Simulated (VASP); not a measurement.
# B31N32 (a cell with a defect) in VASP: single point with PBEsol

Aim: the single point of B31N32 (a cell with a defect) with PBEsol.

Program: VASP 6.6.1. These are calculated values, not measurements. Logs are shortened: lines on timing, memory, paths and dates and some standing lists are left out, and cuts for length are marked.

**1. The cell of the first run**

The cell holds a defect, 63 atoms: a = 7.212 Å, b = 7.212 Å, c = 7.212 Å, α = 90.00°, β = 90.00°, γ = 90.00°.

**2. Single point, PBEsol, collinear spin**

INCAR reads:

```
SYSTEM = B31N32
PREC = Accurate
ENCUT = 520
EDIFF = 1E-7
ISMEAR = -1
SIGMA = 0.05
LREAL = Auto
LASPH = .True.
NELM = 150
ALGO = Normal
ISIF = 2
LWAVE = .False.
LCHARG = .False.
ISPIN = 2
MAGMOM = 0 0 0 0 0 0 0 0 0 0 0 0 0 0 0 0 0 0 0 0 0 0 0 0 0 0 0 0 0 0 0 0 0 0 0 0 0 0 1 0 1 0 0 0 0 0 0 0 0 1 0 0 0 0 0 0 0 0 0 1 0 0 0
LORBIT = 11
GGA = PS
NELECT = 252.0
ISYM = 0
NBANDS = 168
```

KPOINTS reads:

```
Automatic mesh
0
Gamma
  1 1 1
  0.25 0.25 0.25
```

POSCAR reads:

```
B31N32
1.0
    7.2115910000      0.0000000000      0.0000000000
    0.0000000000      7.2115910000      0.0000000000
    0.0000000000      0.0000000000      7.2115910000
B N
31 32
Direct
    0.9999590000      0.0004660000      0.0001480000
    0.9996330000      0.0004760000      0.5015460000
    0.9994760000      0.5005610000      0.9996290000
    0.9998370000      0.5002840000      0.4997750000
    0.5013430000      0.0004720000      0.9997740000
    0.4996330000      0.0007730000      0.4997500000
    0.4996290000      0.5002830000      0.9999900000
    0.2496500000      0.2504920000      0.0001680000
    0.2507040000      0.2511890000      0.4993400000
    0.2496870000      0.7501940000      0.9997470000
    0.2521030000      0.7480630000      0.5031280000
    0.7498260000      0.2501330000      0.9997550000
    0.7479130000      0.2525600000      0.5020930000
    0.7499860000      0.7505800000      0.9999270000
    0.7497960000      0.7502360000      0.4983860000
    0.2502360000      0.0011330000      0.2503850000
    0.2496490000      0.0002550000      0.7497260000
    0.2509070000      0.4986620000      0.2510700000
    0.2505420000      0.5011780000      0.7494530000
    0.7495550000      0.0002590000      0.2498230000
    0.7497510000      0.0008900000      0.7498950000
    0.7492890000      0.5012060000      0.2507250000
    0.7497320000      0.4987760000      0.7498870000
    0.0000480000      0.2504930000      0.2498080000
    0.9995960000      0.2501060000      0.7499710000
    0.9995440000      0.7501830000      0.2498910000
    0.9998100000      0.7505560000      0.7501390000
    0.4991640000      0.2512100000      0.2508630000
    0.5018770000      0.2524880000      0.7481510000
    0.5029060000      0.7481270000      0.2522430000
    0.4982150000      0.7502460000      0.7499570000
    0.1247530000      0.1258030000      0.1248940000
    0.1235850000      0.1244560000      0.6255740000
    0.1237130000      0.6267830000      0.1238870000
    0.1246790000      0.6257110000      0.6250980000
    0.6254490000      0.1244640000      0.1237140000
    0.6247540000      0.1261410000      0.6248690000
    0.6249420000      0.6257360000      0.1248030000
    0.6383160000      0.6392610000      0.6385090000
    0.3750080000      0.3758000000      0.1247470000
    0.3624450000      0.3649880000      0.6360690000
    0.3730330000      0.8770380000      0.1238050000
    0.3752170000      0.8756960000      0.6251050000
    0.8761430000      0.3746860000      0.1235390000
    0.8748890000      0.3758740000      0.6251190000
    0.8748540000      0.8758630000      0.1248360000
    0.8757770000      0.8768500000      0.6257240000
    0.3752060000      0.1258410000      0.3753410000
    0.3733970000      0.1250480000      0.8756530000
    0.3631800000      0.6368240000      0.3632710000
    0.3750120000      0.6256160000      0.8751650000
    0.8755470000      0.1250410000      0.3735130000
    0.8748640000      0.1254980000      0.8749990000
    0.8749770000      0.6255950000      0.3751710000
    0.8759310000      0.6265510000      0.8760600000
    0.1246240000      0.3757950000      0.3751560000
    0.1234140000      0.3746890000      0.8762510000
    0.1236530000      0.8770000000      0.3731920000
    0.1246870000      0.8758730000      0.8750340000
    0.6359270000      0.3650250000      0.3625740000
    0.6249690000      0.3758850000      0.8750410000
    0.6249260000      0.8757090000      0.3753490000
    0.6256060000      0.8768520000      0.8759000000
```

Potentials or basis: VASP PAW PBE potentials, release 64 (B, N).

Command:

```console
> cat potpaw_PBE.64/B/POTCAR potpaw_PBE.64/N/POTCAR > POTCAR
> mpirun -np 1 vasp_std > vasp.out
```

OUTCAR:

```text
SYSTEM = B31N32
   PREC = Accurate
   ENCUT = 520
   EDIFF = 1E-7
   ISMEAR = -1
   LREAL = Auto
   LASPH = .True.
   NELM = 150
   ISIF = 2
   ISPIN = 2
   LORBIT = 11
   GGA = PS
   NELECT = 252.0
   ISYM = 0

 ion  position               nearest neighbor table
   1  1.000  0.000  0.000-  46 1.56  59 1.56  32 1.56  53 1.56
   2  1.000  0.000  0.502-  47 1.55  33 1.55  58 1.57  52 1.57
   3  0.999  0.501  1.000-  55 1.55  44 1.55  57 1.55  34 1.56
   4  1.000  0.500  0.500-  56 1.56  45 1.56  54 1.56  35 1.56
   5  0.501  0.000  1.000-  63 1.55  36 1.55  42 1.56  49 1.57
   6  0.500  0.001  0.500-  48 1.56  62 1.56  43 1.56  37 1.56
[... 43 lines left out ...]
  50  0.363  0.637  0.363-  30 1.52  11 1.52  18 1.52
  51  0.375  0.626  0.875-  31 1.55  10 1.56  19 1.56   7 1.56
  52  0.876  0.125  0.374-  24 1.56  20 1.56   2 1.57  13 1.60
  53  0.875  0.125  0.875-  25 1.56  12 1.56  21 1.56   1 1.56
  54  0.875  0.626  0.375-  15 1.55  26 1.56  22 1.56   4 1.56
  55  0.876  0.627  0.876-   3 1.55  27 1.56  14 1.56  23 1.58
  56  0.125  0.376  0.375-  18 1.55   4 1.56   9 1.56  24 1.56
  57  0.123  0.375  0.876-   3 1.55   8 1.56  25 1.56  19 1.58
  58  0.124  0.877  0.373-  16 1.56  26 1.56   2 1.57  11 1.61
  59  0.125  0.876  0.875-   1 1.56  17 1.56  27 1.56  10 1.56
  60  0.636  0.365  0.363-  22 1.51  28 1.52  13 1.52
  61  0.625  0.376  0.875-  23 1.55  29 1.55   7 1.56  12 1.56
  62  0.625  0.876  0.375-  30 1.55  15 1.55  20 1.56   6 1.56
  63  0.626  0.877  0.876-   5 1.55  21 1.56  14 1.56  31 1.58

IMPORTANT INFORMATION: All symmetrisations will be switched off!
NOSYMM: (Re-)initialisation of all symmetry stuff for point group C_1.

----------------------------------------------------------------------------------------

                                     Primitive cell

  volume of cell :     375.0535

  direct lattice vectors                    reciprocal lattice vectors
     7.211591000  0.000000000  0.000000000     0.138665656  0.000000000  0.000000000
     0.000000000  7.211591000  0.000000000     0.000000000  0.138665656  0.000000000
     0.000000000  0.000000000  7.211591000     0.000000000  0.000000000  0.138665656

  length of vectors
     7.211591000  7.211591000  7.211591000     0.138665656  0.138665656  0.138665656

  position of ions in fractional coordinates (direct lattice)
     0.999959000  0.000466000  0.000148000
     0.999633000  0.000476000  0.501546000
     0.999476000  0.500561000  0.999629000
     0.999837000  0.500284000  0.499775000
     0.501343000  0.000472000  0.999774000
     0.499633000  0.000773000  0.499750000
[... 55 lines left out ...]
     0.624926000  0.875709000  0.375349000
[... 160 lines left out ...]
  ext. energy  EPLUGINS =         0.00000000
  ---------------------------------------------------
  free energy    TOTEN  =      -579.11313187 eV

  energy without entropy =     -579.06299008  energy(sigma->0) =     -579.08806098

 E-fermi :   7.2061     XC(G=0): -12.9425

 val. band max:        7.1859543270   @ k =   0.2500   0.2500   0.2500
 cond. band min:       7.4007974788   @ k =  -0.2500   0.2500   0.2500
 fundamental gap:      0.2148431518
 Fermi energy:         7.2061352902

 spin component 1

 k-point     1 :       0.2500    0.2500    0.2500
  band No.  band energies     occupation
      1     -12.7347      1.00000
      2     -11.7865      1.00000
      3     -11.7758      1.00000
      4     -11.6468      1.00000
      5     -10.8410      1.00000
      6     -10.8307      1.00000
[... 553 lines left out ...]
    137      15.4733      0.00000
    138      15.5227      0.00000
 Fermi energy:         7.2061352902

 spin component 2

 k-point     1 :       0.2500    0.2500    0.2500
  band No.  band energies     occupation
      1     -12.7024      1.00000
      2     -11.7597      1.00000
      3     -11.7465      1.00000
      4     -11.5916      1.00000
      5     -10.8142      1.00000
      6     -10.8012      1.00000
[... 553 lines left out ...]
    137      15.4963      0.00000
    138      15.5392      0.00000
 [bands above 138 left out]

------------------------ aborting loop because EDIFF is reached ----------------------------------------

  FORCE on cell =-STRESS in cart. coord.  units (eV):
  Direction    XX          YY          ZZ          XY          YZ          ZX
  --------------------------------------------------------------------------------------
  -------------------------------------------------------------------------------------
  Total       -7.4586467     -7.9796131     -7.4512724      0.9819887      0.9364122     -0.3573052
  in kB      -31.8623172    -34.0878143    -31.8308150      4.1949212      4.0002247     -1.5263588
  external PRESSURE =     -32.5936488 kB  Pullay stress =       0.0000000 kB

 VOLUME and BASIS-vectors are now :
 -----------------------------------------------------------------------------
  energy-cutoff  :      520.00
  volume of cell :      375.05
      direct lattice vectors                 reciprocal lattice vectors
     7.211591000  0.000000000  0.000000000     0.138665656  0.000000000  0.000000000
     0.000000000  7.211591000  0.000000000     0.000000000  0.138665656  0.000000000
     0.000000000  0.000000000  7.211591000     0.000000000  0.000000000  0.138665656

 POSITION                                       TOTAL-FORCE (eV/Angst)
 -----------------------------------------------------------------------------------
      7.21130      0.00336      0.00107         0.008974      0.034086      0.004621
      7.20894      0.00343      3.61694         0.035906      0.046904     -0.392973
      7.20781      3.60984      7.20892         0.105337     -0.033214      0.102567
      7.21042      3.60784      3.60417         0.023968      0.102662      0.041911
      3.61548      0.00340      7.20996        -0.380546      0.048691      0.035773
      3.60315      0.00557      3.60399         0.050233     -0.022949      0.057201
[... 55 lines left out ...]
      4.50671      6.31526      2.70686         0.012913      0.007208     -0.032877
      4.51161      6.32350      6.31663         0.134792      0.041553      0.067552
 -----------------------------------------------------------------------------------
    total drift:                               -0.001000     -0.007338     -0.002998

  FREE ENERGIE OF THE ION-ELECTRON SYSTEM (eV)
  ---------------------------------------------------
  free  energy   TOTEN  =      -579.1131318712 eV

  energy  without entropy=     -579.0629900848  energy(sigma->0) =     -579.08806098

 total charge

# of ion       s       p       d       tot
------------------------------------------
    1        0.677   1.367   0.000   2.044
    2        0.681   1.371   0.000   2.052
    3        0.682   1.377   0.000   2.059
    4        0.676   1.367   0.000   2.042
    5        0.681   1.371   0.000   2.052
    6        0.676   1.366   0.000   2.042
[... 55 lines left out ...]
   62        1.208   2.756   0.000   3.964
   63        1.213   2.737   0.000   3.951
--------------------------------------------------
tot         59.915 129.779   0.000 189.694

 magnetization (x)

# of ion       s       p       d       tot
------------------------------------------
    1       -0.000  -0.001   0.000  -0.001
    2        0.001   0.006   0.000   0.007
    3        0.001   0.006   0.000   0.007
    4       -0.000  -0.001   0.000  -0.001
    5        0.001   0.006   0.000   0.007
    6       -0.000  -0.001   0.000  -0.001
[... 55 lines left out ...]
   62        0.000   0.000   0.000   0.001
   63        0.002   0.027   0.000   0.029
--------------------------------------------------
tot          0.054   1.063   0.000   1.118
```

Run time: 25 min. Hardware: 1 thread of AMD EPYC 7R43 (Zen 3), shared host; peak memory 0.67 GiB.

Results:

```
Free energy                                           : -579.1131 eV
Largest force                                         : 0.397 eV/Å
Net moment                                            : 1.52 μB per cell
Site moments                                          : B -0.00, +0.01, -0.01, +0.00 (each value once); N +0.00, +0.03, -0.01, +0.34, +0.31, +0.02 (each value once) μB
Valence electrons inside the program's atomic spheres : B 2.04, 2.05, 2.06 (each value once); N 3.96, 3.95, 3.94, 3.85, 3.93 (each value once)
```

Forces on the atoms (eV/Å):
```
B    0.009  0.034  0.005
B    0.036  0.047 -0.393
B    0.105 -0.033  0.103
B    0.024  0.103  0.042
B   -0.381  0.049  0.036
B    0.050 -0.023  0.057
B    0.041  0.107  0.025
B    0.062  0.055  0.015
B    0.013  0.141 -0.215
B    0.061  0.091  0.058
B   -0.020  0.082 -0.332
B    0.010  0.098 -0.012
B    0.058  0.031 -0.129
B   -0.041  0.013  0.082
B   -0.130 -0.113  0.073
B   -0.043 -0.062 -0.040
B    0.062  0.045  0.059
B    0.129  0.080  0.123
B    0.028  0.248 -0.052
B    0.062  0.046  0.056
B   -0.006  0.040 -0.009
B   -0.052  0.246  0.016
B   -0.158  0.099 -0.156
B    0.012  0.055  0.060
B   -0.009  0.102  0.009
B    0.064  0.092  0.053
B    0.077  0.019 -0.040
B   -0.210  0.142  0.009
B   -0.115  0.039  0.043
B   -0.316  0.075 -0.029
B    0.071 -0.116 -0.125
N   -0.004 -0.045 -0.004
N   -0.001 -0.025  0.151
N   -0.103 -0.046 -0.102
N   -0.042 -0.109  0.061
N    0.144 -0.025  0.002
N   -0.034 -0.069 -0.022
N    0.062 -0.109 -0.037
N   -0.107 -0.171 -0.117
N   -0.027 -0.106  0.001
N    0.180 -0.205  0.117
N    0.229 -0.048 -0.022
N   -0.038  0.011  0.006
N   -0.055 -0.074  0.004
N   -0.003 -0.053 -0.018
N   -0.019 -0.055 -0.035
N    0.064  0.038  0.143
N   -0.017 -0.027 -0.013
N    0.095 -0.076 -0.008
N    0.035  0.034  0.052
N   -0.051 -0.076 -0.008
N   -0.019 -0.071  0.105
N   -0.003 -0.053  0.001
N   -0.002 -0.073 -0.046
N    0.042  0.100  0.044
N   -0.002 -0.103 -0.023
N   -0.002 -0.076 -0.048
N   -0.019 -0.044  0.231
N   -0.039 -0.057 -0.023
N    0.111 -0.211  0.185
N   -0.019 -0.058 -0.003
N    0.013  0.007 -0.033
N    0.135  0.042  0.068
```

Levels at points of the mesh, in eV from the Fermi level:
Spin up:
```csv
k point,band 124,band 125,band 126,band 127,band 128,band 129,band 130,band 131
"(0.25, 0.25, 0.25)",-0.80,-0.73,-0.64,-0.02,0.29,5.59,5.60,5.63
```
Spin down:
```
           k point  band 121  band 122  band 123  band 124  band 125  band 126  band 127  band 128  band 129  band 130
(0.25, 0.25, 0.25)     -1.40     -1.23     -1.23     -0.66     -0.66      0.26      0.53      0.73      5.60      5.61
```

Caveat: the k points lie up to 0.44 Å⁻¹ apart; the cell carries a net charge on a neutralising background, which shifts energy and pressure; the cell is charged against a uniform background, so pressure and absolute levels hang on convention; the PAW data sets were made with another functional, which shifts forces and pressure a little.
